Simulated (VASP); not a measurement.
Given:

```
CELL_PARAMETERS angstrom
      3.32277     0.00000     0.00000
     -1.66139     2.87761     0.00000
      0.00000     0.00000    22.05852
ATOMIC_POSITIONS crystal
  Mo 0.66667 0.33333 0.50000
  Se 0.33333 0.66667 0.58626
  Se 0.33333 0.66667 0.41374
```

Method: PBE GGA, VASP's PBE PAW potentials (set 64) (plane waves; VASP). Run with PREC = Normal, EDIFF = 1E-5, 400 eV cut-off, 12×12×1 Γ-centred mesh, Gaussian smearing of 0.050 eV, potentials Mo_sv Se.

**Question.** The ions and cell shape at fixed volume are relaxed. Predict the relaxed structure.

**Answer.** 
```
CELL_PARAMETERS angstrom
      3.31975     0.00000     0.00000
     -1.65987     2.87499     0.00000
      0.00000     0.00000    22.09874
ATOMIC_POSITIONS crystal
  Mo 0.66667 0.33333 0.50000
  Se 0.33333 0.66667 0.57557
  Se 0.33333 0.66667 0.42443
```

**Question.** How much energy does the relaxation gain?

**Answer.** The energy (σ→0) changes by -234.1 meV/atom, in 9 ionic steps.

The cell is a sheet with vacuum, built from MoSe2 (2H layered).
